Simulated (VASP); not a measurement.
All values below come from PBE GGA with D3 dispersion (Becke-Johnson damping), VASP's PBE PAW potentials (set 64) (plane waves; VASP).

Input for VASP

### POSCAR
```
PtS2 monolayer
1.0
  3.3940359620   0.0000000000   0.0000000000
 -1.6970179811   2.9393214398   0.0000000000
  0.0000000000   0.0000000000  18.3655376891
S Pt
2 1
Direct
  0.6666670000   0.3333330000   0.4324313536
  0.3333330000   0.6666670000   0.5675686464
  0.0000000000   0.0000000000   0.5000000000
```

**INCAR**
```
ALGO = Normal
EDIFF = 1E-6
EDIFFG = -0.02
ENCUT = 400
GGA = PE
IBRION = 2
ISIF = 2
ISMEAR = 0
IVDW = 12
LASPH = .True.
LCHARG = .False.
LMAXMIX = 6
LREAL = .False.
LWAVE = .False.
NELM = 100
NSW = 30
PREC = Accurate
SIGMA = 0.05
SYSTEM = PtS2 monolayer
```

**KPOINTS**
```
Automatic mesh
0
Gamma
12 12 1
0 0 0
```

POTCAR, in this order: S Pt (PBE.64 set). Program: vasp_std.

The run wrote:

OUTCAR:
```
 ion  position               nearest neighbor table
   1  0.667  0.333  0.432-   3 2.32   3 2.32   3 2.32
   2  0.333  0.667  0.568-   3 2.32   3 2.32   3 2.32
   3  0.000  0.000  0.500-   1 2.32   2 2.32   1 2.32   2 2.32   1 2.32   2 2.32
  LATTYP: Found a hexagonal cell.
 ALAT       =     3.3940359620
 C/A-ratio  =     5.4111205346
 Subroutine PRICEL returns:
 Original cell was already a primitive cell.
 Subroutine GETGRP returns: Found 12 space group operations
The static configuration has the point symmetry D_3d.
The dynamic configuration has the point symmetry D_3d.
 Subroutine INISYM returns: Found 12 space group operations
 Subroutine IBZKPT returns following result:
 Found     19 irreducible k-points:

 Following reciprocal coordinates:
            Coordinates               Weight
  0.000000  0.000000  0.000000      1.000000
  0.083333 -0.000000  0.000000      6.000000
  0.166667 -0.000000  0.000000      6.000000
  0.250000  0.000000  0.000000      6.000000
  0.333333 -0.000000  0.000000      6.000000
  0.416667 -0.000000  0.000000      6.000000
  0.500000  0.000000  0.000000      3.000000
  0.083333  0.083333  0.000000      6.000000
  0.166667  0.083333  0.000000     12.000000
  0.250000  0.083333  0.000000     12.000000
  0.333333  0.083333  0.000000     12.000000
  0.416667  0.083333  0.000000     12.000000
  0.166667  0.166667  0.000000      6.000000
  0.250000  0.166667  0.000000     12.000000
  0.333333  0.166667  0.000000     12.000000
  0.416667  0.166667  0.000000      6.000000
  0.250000  0.250000  0.000000      6.000000
  0.333333  0.250000  0.000000     12.000000
  0.333333  0.333333  0.000000      2.000000
   k-points           NKPTS =     19   k-points in BZ     NKDIM =     19   number of bands    NBANDS=     15
   number of dos      NEDOS =    301   number of ions     NIONS =      3
   total plane-waves  NPLWV =  69120
...
```

File OSZICAR:
```
       N       E                     dE             d eps       ncg     rms          rms(c)
DAV:   1     0.158948381331E+03    0.15895E+03   -0.73048E+03   570   0.914E+02
DAV:   2    -0.126335593131E+01   -0.16021E+03   -0.15473E+03   798   0.198E+02
DAV:   3    -0.162513242209E+02   -0.14988E+02   -0.14825E+02   759   0.734E+01
DAV:   4    -0.165148237412E+02   -0.26350E+00   -0.26328E+00   762   0.114E+01
DAV:   5    -0.165217964732E+02   -0.69727E-02   -0.69725E-02   792   0.173E+00    0.223E+01
DAV:   6    -0.153030798827E+02    0.12187E+01   -0.73429E+00   696   0.277E+01    0.134E+01
DAV:   7    -0.151915347479E+02    0.11155E+00   -0.15642E+00   647   0.137E+01    0.538E+00
DAV:   8    -0.151426125891E+02    0.48922E-01   -0.98587E-02   738   0.361E+00    0.105E+00
DAV:   9    -0.151392836475E+02    0.33289E-02   -0.28113E-02   710   0.166E+00    0.243E-01
DAV:  10    -0.151393790951E+02   -0.95448E-04   -0.20934E-03   745   0.410E-01    0.214E-01
DAV:  11    -0.151394520111E+02   -0.72916E-04   -0.25990E-04   781   0.130E-01    0.105E-01
DAV:  12    -0.151394311101E+02    0.20901E-04   -0.35419E-04   717   0.185E-01    0.840E-02
DAV:  13    -0.151394248453E+02    0.62648E-05   -0.32563E-05   759   0.425E-02    0.308E-02
DAV:  14    -0.151394284874E+02   -0.36421E-05   -0.68719E-06   753   0.161E-02    0.113E-02
DAV:  15    -0.151394352483E+02   -0.67608E-05   -0.85645E-07   572   0.621E-03    0.718E-03
DAV:  16    -0.151394398867E+02   -0.46384E-05   -0.77785E-07   566   0.494E-03    0.137E-03
DAV:  17    -0.151394431535E+02   -0.32668E-05   -0.21302E-07   551   0.367E-03    0.124E-03
DAV:  18    -0.151394455559E+02   -0.24024E-05   -0.11354E-07   537   0.155E-03    0.169E-03
DAV:  19    -0.151394474811E+02   -0.19253E-05   -0.13204E-07   523   0.142E-03    0.277E-04
DAV:  20    -0.151394480354E+02   -0.55421E-06   -0.47607E-08   558   0.951E-04
   1 F= -.16045269E+02 E0= -.16045269E+02  d E =-.160453E+02
       N       E                     dE             d eps       ncg     rms          rms(c)
DAV:   1    -0.152182587757E+02   -0.78811E-01   -0.83474E+00   570   0.174E+01    0.220E+00
DAV:   2    -0.152491111401E+02   -0.30852E-01   -0.39093E-01   724   0.419E+00    0.109E+00
DAV:   3    -0.152482145700E+02    0.89657E-03   -0.93278E-03   773   0.932E-01    0.612E-01
DAV:   4    -0.152481118019E+02    0.10277E-03   -0.26195E-03   689   0.536E-01    0.219E-01
DAV:   5    -0.152480057484E+02    0.10605E-03   -0.48380E-04   759   0.261E-01    0.896E-02
DAV:   6    -0.152479782766E+02    0.27472E-04   -0.11363E-04   766   0.712E-02    0.612E-02
DAV:   7    -0.152479762501E+02    0.20265E-05   -0.24444E-05   766   0.336E-02    0.175E-02
DAV:   8    -0.152479796177E+02   -0.33675E-05   -0.38051E-06   696   0.137E-02    0.646E-03
DAV:   9    -0.152479829363E+02   -0.33187E-05   -0.83124E-07   495   0.608E-03    0.362E-03
DAV:  10    -0.152479878763E+02   -0.49399E-05   -0.68726E-07   517   0.431E-03    0.254E-03
DAV:  11    -0.152479903650E+02   -0.24887E-05   -0.24948E-07   523   0.244E-03    0.263E-03
DAV:  12    -0.152479914770E+02   -0.11121E-05   -0.15146E-07   530   0.185E-03    0.424E-04
DAV:  13    -0.152479923744E+02   -0.89735E-06   -0.86883E-08   572   0.136E-03
   2 F= -.16144040E+02 E0= -.16144040E+02  d E =-.987709E-01
       N       E                     dE             d eps       ncg     rms          rms(c)
DAV:   1    -0.152550020934E+02   -0.70106E-02   -0.11393E+00   570   0.638E+00    0.885E-01
DAV:   2    -0.152592624450E+02   -0.42604E-02   -0.53673E-02   745   0.155E+00    0.376E-01
DAV:   3    -0.152591371342E+02    0.12531E-03   -0.11509E-03   724   0.318E-01    0.222E-01
DAV:   4    -0.152591216566E+02    0.15478E-04   -0.33621E-04   696   0.180E-01    0.681E-02
DAV:   5    -0.152591072254E+02    0.14431E-04   -0.72238E-05   731   0.986E-02    0.275E-02
DAV:   6    -0.152591035081E+02    0.37173E-05   -0.12053E-05   766   0.241E-02    0.232E-02
DAV:   7    -0.152591028525E+02    0.65558E-06   -0.27615E-06   650   0.112E-02
   3 F= -.16151406E+02 E0= -.16151406E+02  d E =-.106137E+00
```

File OUTCAR:
```
------------------------ aborting loop because EDIFF is reached ----------------------------------------
 Edisp (eV)   -0.89230
  FORCE on cell =-STRESS in cart. coord.  units (eV):
  Direction    XX          YY          ZZ          XY          YZ          ZX
  --------------------------------------------------------------------------------------
  Total       3.08244     3.08244    -0.03137    -0.00000     0.00000     0.00000
  in kB      26.95494    26.95494    -0.27432    -0.00000     0.00000     0.00000
  external pressure =       17.88 kB  Pullay stress =        0.00 kB
  volume of cell :      183.22
      direct lattice vectors                 reciprocal lattice vectors
     3.394035962  0.000000000  0.000000000     0.294634474  0.170107288  0.000000000
    -1.697017981  2.939321440  0.000000000     0.000000000  0.340214577  0.000000000
     0.000000000  0.000000000 18.365537689     0.000000000  0.000000000  0.054449808
 POSITION                                       TOTAL-FORCE (eV/Angst)
 -----------------------------------------------------------------------------------
      1.69702      0.97977      7.85679        -0.000000     -0.000000      0.002226
     -0.00000      1.95955     10.50874         0.000000      0.000000     -0.002226
      0.00000      0.00000      9.18277        -0.000000      0.000000      0.000000
 -----------------------------------------------------------------------------------
    total drift:                                0.000000      0.000000      0.000000
  FREE ENERGIE OF THE ION-ELECTRON SYSTEM (eV)
  ---------------------------------------------------
  free  energy   TOTEN  =       -16.1514057914 eV

  energy  without entropy=      -16.1514057914  energy(sigma->0) =      -16.15140579

 reached required accuracy - stopping structural energy minimisation
```
(Selected blocks of OUTCAR.)

### CONTCAR
```
PtS2 monolayer
   1.00000000000000
     3.3940359619999998    0.0000000000000000    0.0000000000000000
    -1.6970179810999999    2.9393214398000000    0.0000000000000000
     0.0000000000000000    0.0000000000000000   18.3655376891000017
  S               Pt
     2     1
Direct
     0.6666669999999968    0.3333330000000032    0.4278009119240866
     0.3333330000000032    0.6666669999999968    0.5721990880759135
     0.0000000000000000    0.0000000000000000    0.5000000000000000
```

### OUTCAR
```
 val. band max:       -2.5087477839   @ k =   0.1667  -0.0000   0.0000

 cond. band min:      -0.8468826820   @ k =   0.2500   0.2500   0.0000


 Fermi energy:        -2.2895147927

 k-point     1 :       0.0000    0.0000    0.0000
  band No.  band energies     occupation
      1     -16.9291      2.00000
      2     -14.8697      2.00000
      3      -8.4188      2.00000
      4      -8.1137      2.00000
      5      -8.1137      2.00000
      6      -5.6139      2.00000
      7      -5.6139      2.00000
      8      -3.7850      2.00000
      9      -3.6876      2.00000
     10      -2.5990      2.00000
     11      -2.5990      2.00000
     12       0.7304      0.00000
     13       0.7304      0.00000
     14       2.8118      0.00000
     15       3.1804      0.00000

 k-point     2 :       0.0833   -0.0000    0.0000
  band No.  band energies     occupation
      1     -16.8303      2.00000
      2     -14.8723      2.00000
      3      -8.3222      2.00000
      4      -8.1496      2.00000
      5      -8.0598      2.00000
      6      -5.7573      2.00000
      7      -5.6834      2.00000
      8      -4.0336      2.00000
      9      -3.5402      2.00000
     10      -2.5932      2.00000
     11      -2.5480      2.00000
     12       0.2786      0.00000
     13       0.6104      0.00000
     14       2.9987      0.00000
     15       3.3237      0.00000

 k-point     3 :       0.1667   -0.0000    0.0000
  band No.  band energies     occupation
      1     -16.5457      2.00000
      2     -14.8797      2.00000
      3      -8.2389      2.00000
      4      -8.0095      2.00000
      5      -7.9249      2.00000
      6      -6.2459      2.00000
      7      -5.8094      2.00000
      8      -4.4953      2.00000
      9      -3.2656      2.00000
     10      -2.6143      2.00000
     11      -2.5087      2.00000
     12      -0.4897      0.00000
     13       0.3853      0.00000
     14       3.4503      0.00000
     15       3.6872      0.00000
...
```

The cell holds a wide vacuum, so values per volume refer to the whole cell. Unless said otherwise, spin-orbit coupling is left out, though it shifts the bands of the heavy elements here.

The cell is a sheet with vacuum, built from a generated structure. Its in-plane lattice is compressed biaxially by 4% and held fixed while the ions relax, so the stress, band edges and gap are those of the strained sheet.
